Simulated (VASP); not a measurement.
Method: PBEsol GGA, VASP's PBE PAW potentials (set 64) (plane waves; VASP 6.6.1).

The input files of a VASP run:

INCAR:
```
ALGO = Normal
EDIFF = 1E-6
EDIFFG = -0.01
ENCUT = 400
GGA = PS
IBRION = 2
ISIF = 3
ISMEAR = 1
LASPH = T
LCHARG = F
LMAXMIX = 4
LREAL = F
LWAVE = F
NELM = 100
NSW = 60
PREC = Accurate
SIGMA = 0.1
SYSTEM = SiAg
```

KPOINTS:
```
Automatic mesh
0
Gamma
11 11 10
0 0 0
```

### POSCAR
```
SiAg
1
    3.4980470000     0.0000000000     0.0000000000
   -1.7490230000     3.0293970000     0.0000000000
    0.0000000000     0.0000000000     3.4139200000
Ag Si
1 1
Direct
  0.0000000000   0.0000000000   0.0000000000
  0.6666670000   0.3333330000   0.5000000000
```

POTCAR, in this order: Ag Si (PBE.64 set). Program: vasp_std.

Output of the run:

OUTCAR:
```
 ion  position               nearest neighbor table
   1  0.000  0.000  0.000-   2 2.64   2 2.64   2 2.64   2 2.64   2 2.64   2 2.64
   2  0.667  0.333  0.500-   1 2.64   1 2.64   1 2.64   1 2.64   1 2.64   1 2.64
  LATTYP: Found a hexagonal cell.
 ALAT       =     3.4980470000
 C/A-ratio  =     0.9759502946
 Subroutine PRICEL returns:
 Original cell was already a primitive cell.
 Subroutine GETGRP returns: Found 12 space group operations
The static configuration has the point symmetry D_3h.
The dynamic configuration has the point symmetry D_3h.
 Subroutine INISYM returns: Found 12 space group operations
 Subroutine IBZKPT returns following result:
 Found     96 irreducible k-points:

 Following reciprocal coordinates:
            Coordinates               Weight
  0.000000  0.000000  0.000000      1.000000
  0.090909  0.000000  0.000000      6.000000
  0.181818  0.000000  0.000000      6.000000
  0.272727  0.000000  0.000000      6.000000
  0.363636 -0.000000  0.000000      6.000000
  0.454545  0.000000  0.000000      6.000000
  0.090909  0.090909  0.000000      6.000000
  0.181818  0.090909  0.000000     12.000000
...
```

File OSZICAR:
```
...
DAV:   5    -0.813628362975E+01    0.18550E-05   -0.11698E-05  2274   0.429E-02    0.169E-02
DAV:   6    -0.813628283525E+01    0.79450E-06   -0.23095E-06  2125   0.120E-02
  25 F= -.81362828E+01 E0= -.81361434E+01  d E =-.318755E-01
       N       E                     dE             d eps       ncg     rms          rms(c)
DAV:   1    -0.818395844747E+01   -0.47675E-01   -0.30057E-01  2217   0.691E+00    0.868E-01
DAV:   2    -0.816808933727E+01    0.15869E-01   -0.69286E-02  2229   0.393E+00    0.394E-01
DAV:   3    -0.816725540379E+01    0.83393E-03   -0.15501E-03  2268   0.479E-01    0.209E-01
DAV:   4    -0.816684969619E+01    0.40571E-03   -0.10111E-03  2199   0.249E-01    0.357E-02
DAV:   5    -0.816684263720E+01    0.70590E-05   -0.46610E-05  2289   0.849E-02    0.335E-02
DAV:   6    -0.816684064696E+01    0.19902E-05   -0.91234E-06  2163   0.239E-02    0.520E-03
DAV:   7    -0.816684049926E+01    0.14770E-06   -0.90456E-07  1128   0.126E-02
  26 F= -.81668405E+01 E0= -.81666072E+01  d E =-.624332E-01
       N       E                     dE             d eps       ncg     rms          rms(c)
DAV:   1    -0.828806648490E+01   -0.12123E+00   -0.11944E+00  2220   0.138E+01    0.175E+00
DAV:   2    -0.822518716531E+01    0.62879E-01   -0.27020E-01  2223   0.773E+00    0.795E-01
DAV:   3    -0.822195296773E+01    0.32342E-02   -0.59074E-03  2277   0.906E-01    0.428E-01
DAV:   4    -0.822034939692E+01    0.16036E-02   -0.39858E-03  2190   0.494E-01    0.696E-02
DAV:   5    -0.822032238220E+01    0.27015E-04   -0.18614E-04  2277   0.167E-01    0.657E-02
DAV:   6    -0.822031647937E+01    0.59028E-05   -0.36115E-05  2166   0.474E-02    0.113E-02
DAV:   7    -0.822031629172E+01    0.18766E-06   -0.42473E-06  2244   0.268E-02
  27 F= -.82203163E+01 E0= -.82199216E+01  d E =-.115909E+00
       N       E                     dE             d eps       ncg     rms          rms(c)
DAV:   1    -0.856293392637E+01   -0.34262E+00   -0.47020E+00  2217   0.273E+01    0.354E+00
DAV:   2    -0.831844054777E+01    0.24449E+00   -0.10109E+00  2196   0.148E+01    0.159E+00
DAV:   3    -0.830621045501E+01    0.12230E-01   -0.21114E-02  2277   0.158E+00    0.891E-01
DAV:   4    -0.829986923046E+01    0.63412E-02   -0.15312E-02  2193   0.965E-01    0.133E-01
DAV:   5    -0.829976872173E+01    0.10051E-03   -0.73775E-04  2271   0.325E-01    0.126E-01
DAV:   6    -0.829974672155E+01    0.22000E-04   -0.14305E-04  2169   0.943E-02    0.271E-02
DAV:   7    -0.829974679098E+01   -0.69432E-07   -0.22617E-05  2442   0.607E-02    0.114E-02
DAV:   8    -0.829974653358E+01    0.25740E-06   -0.27447E-06  2028   0.214E-02
  28 F= -.82997465E+01 E0= -.82996005E+01  d E =-.195339E+00
       N       E                     dE             d eps       ncg     rms          rms(c)
DAV:   1    -0.935028608430E+01   -0.10505E+01   -0.18152E+01  2211   0.535E+01    0.727E+00
DAV:   2    -0.843850486955E+01    0.91178E+00   -0.34832E+00  2202   0.271E+01    0.321E+00
DAV:   3    -0.839480535002E+01    0.43700E-01   -0.75188E-02  2285   0.258E+00    0.192E+00
DAV:   4    -0.837089264562E+01    0.23913E-01   -0.51633E-02  2199   0.181E+00    0.249E-01
DAV:   5    -0.837056027711E+01    0.33237E-03   -0.28015E-03  2259   0.630E-01    0.232E-01
DAV:   6    -0.837046876000E+01    0.91517E-04   -0.56308E-04  2169   0.185E-01    0.740E-02
DAV:   7    -0.837046769254E+01    0.10675E-05   -0.15684E-04  2424   0.159E-01    0.236E-02
DAV:   8    -0.837046516407E+01    0.25285E-05   -0.15174E-05  2178   0.504E-02    0.109E-02
DAV:   9    -0.837046502533E+01    0.13875E-06   -0.22846E-06  2146   0.992E-03
  29 F= -.83704650E+01 E0= -.83705892E+01  d E =-.266058E+00
       N       E                     dE             d eps       ncg     rms          rms(c)
DAV:   1    -0.840649812575E+01   -0.36033E-01   -0.60653E-01  2211   0.955E+00    0.125E+00
DAV:   2    -0.837495034913E+01    0.31548E-01   -0.14464E-01  2184   0.546E+00    0.535E-01
DAV:   3    -0.837321227422E+01    0.17381E-02   -0.31939E-03  2256   0.680E-01    0.277E-01
DAV:   4    -0.837236371130E+01    0.84856E-03   -0.21844E-03  2190   0.362E-01    0.454E-02
DAV:   5    -0.837234875031E+01    0.14961E-04   -0.10309E-04  2253   0.117E-01    0.449E-02
DAV:   6    -0.837234427718E+01    0.44731E-05   -0.18088E-05  2187   0.327E-02    0.113E-02
DAV:   7    -0.837234385147E+01    0.42572E-06   -0.53748E-06  2292   0.271E-02
  30 F= -.83723439E+01 E0= -.83725416E+01  d E =-.267937E+00
       N       E                     dE             d eps       ncg     rms          rms(c)
DAV:   1    -0.837359959994E+01   -0.12553E-02   -0.20445E-02  2259   0.134E+00    0.111E-01
DAV:   2    -0.837328340398E+01    0.31620E-03   -0.27558E-04  2241   0.197E-01    0.603E-02
DAV:   3    -0.837315107205E+01    0.13233E-03   -0.19808E-04  2220   0.140E-01    0.157E-02
DAV:   4    -0.837315085334E+01    0.21871E-06   -0.99627E-06  2376   0.330E-02
  31 F= -.83731509E+01 E0= -.83733219E+01  d E =-.807002E-03
       N       E                     dE             d eps       ncg     rms          rms(c)
DAV:   1    -0.837841996103E+01   -0.52689E-02   -0.18546E-01  2262   0.403E+00    0.336E-01
DAV:   2    -0.837556308345E+01    0.28569E-02   -0.25210E-03  2241   0.593E-01    0.182E-01
DAV:   3    -0.837435982932E+01    0.12033E-02   -0.17806E-03  2214   0.418E-01    0.472E-02
DAV:   4    -0.837435679195E+01    0.30374E-05   -0.90634E-05  2376   0.996E-02    0.375E-02
DAV:   5    -0.837435724411E+01   -0.45215E-06   -0.64317E-06  2262   0.233E-02
  32 F= -.83743572E+01 E0= -.83744662E+01  d E =-.201339E-02
       N       E                     dE             d eps       ncg     rms          rms(c)
DAV:   1    -0.837454149301E+01   -0.18470E-03   -0.73859E-03  2256   0.806E-01    0.665E-02
DAV:   2    -0.837442763126E+01    0.11386E-03   -0.10023E-04  2259   0.119E-01    0.360E-02
DAV:   3    -0.837438040973E+01    0.47222E-04   -0.70545E-05  2211   0.827E-02    0.963E-03
DAV:   4    -0.837438028780E+01    0.12193E-06   -0.36143E-06  2289   0.197E-02
  33 F= -.83743803E+01 E0= -.83744969E+01  d E =-.203644E-02
       N       E                     dE             d eps       ncg     rms          rms(c)
DAV:   1    -0.837438564963E+01   -0.52399E-05   -0.19806E-04  2244   0.132E-01    0.108E-02
DAV:   2    -0.837438284995E+01    0.27997E-05   -0.26206E-06  2117   0.189E-02    0.587E-03
DAV:   3    -0.837438153992E+01    0.13100E-05   -0.17889E-06  2013   0.133E-02    0.133E-03
DAV:   4    -0.837438153432E+01    0.55938E-08   -0.83544E-08  1074   0.315E-03
  34 F= -.83743815E+01 E0= -.83744963E+01  d E =-.203768E-02
       N       E                     dE             d eps       ncg     rms          rms(c)
DAV:   1    -0.837460467394E+01   -0.22313E-03   -0.28784E-03  2199   0.680E-01    0.895E-02
DAV:   2    -0.837443603879E+01    0.16864E-03   -0.81631E-04  2181   0.409E-01    0.382E-02
DAV:   3    -0.837442886135E+01    0.71774E-05   -0.17985E-05  2220   0.537E-02    0.190E-02
DAV:   4    -0.837442621390E+01    0.26475E-05   -0.10729E-05  2178   0.231E-02    0.278E-03
DAV:   5    -0.837442612991E+01    0.83985E-07   -0.47300E-07  1119   0.806E-03
  35 F= -.83744261E+01 E0= -.83745348E+01  d E =-.445956E-04
       N       E                     dE             d eps       ncg     rms          rms(c)
DAV:   1    -0.837540998792E+01   -0.98377E-03   -0.15209E-02  2196   0.156E+00    0.206E-01
DAV:   2    -0.837452013450E+01    0.88985E-03   -0.43454E-03  2181   0.944E-01    0.878E-02
DAV:   3    -0.837448016937E+01    0.39965E-04   -0.97064E-05  2229   0.125E-01    0.435E-02
DAV:   4    -0.837446374665E+01    0.16423E-04   -0.56712E-05  2181   0.531E-02    0.638E-03
DAV:   5    -0.837446325232E+01    0.49432E-06   -0.26577E-06  2138   0.187E-02
  36 F= -.83744633E+01 E0= -.83745596E+01  d E =-.817180E-04
```

OUTCAR:
```
------------------------ aborting loop because EDIFF is reached ----------------------------------------
  FORCE on cell =-STRESS in cart. coord.  units (eV):
  Direction    XX          YY          ZZ          XY          YZ          ZX
  --------------------------------------------------------------------------------------
  Total        0.0005165      0.0005165      0.0007908      0.0000000     -0.0000000      0.0000000
  in kB        0.0225595      0.0225595      0.0345437      0.0000000     -0.0000000      0.0000000
  external PRESSURE =       0.0265542 kB  Pullay stress =       0.0000000 kB
  volume of cell :       36.68
      direct lattice vectors                 reciprocal lattice vectors
     4.006955917  0.000000091 -0.000000000     0.249566007  0.144086990  0.000000000
    -2.003477308  3.470124746 -0.000000000    -0.000000007  0.288174074  0.000000000
     0.000000000 -0.000000000  2.637861508     0.000000000  0.000000000  0.379094959
 POSITION                                       TOTAL-FORCE (eV/Angst)
 -----------------------------------------------------------------------------------
      0.00000      0.00000      0.00000         0.000000     -0.000000      0.000000
      2.00348      1.15671      1.31893        -0.000000      0.000000     -0.000000
 -----------------------------------------------------------------------------------
    total drift:                                0.000014      0.000012     -0.000000
  FREE ENERGIE OF THE ION-ELECTRON SYSTEM (eV)
  ---------------------------------------------------
  free  energy   TOTEN  =        -8.3744632523 eV

  energy  without entropy=       -8.3747522940  energy(sigma->0) =       -8.37455960

 reached required accuracy - stopping structural energy minimisation
```
(Selected blocks of OUTCAR.)

### CONTCAR
```
SiAg
   1.00000000000000
     4.0069559173521858    0.0000000905211820   -0.0000000000000000
    -2.0034773075406007    3.4701247457208169   -0.0000000000000001
     0.0000000000000000   -0.0000000000000001    2.6378615084079349
  Ag              Si
     1     1
Direct
     0.0000000000000000    0.0000000000000000    0.0000000000000000
     0.6666669999999968    0.3333330000000032    0.5000000000000000
```

The structure was generated: SiAg was put into the WC type (P-6m2), which need not be its known phase. This run relaxes it. The cell changes shape strongly (a from 3.50 to 4.01 Å, c from 3.41 to 2.64 Å) while the plane-wave set stays that of the starting cell, so the final energy, stress and lattice are provisional until the relaxation is restarted from the CONTCAR. Symmetry was kept, so distortions that lower it aren't found. The electron count is odd and the run is not spin-polarised, which forces a metal.
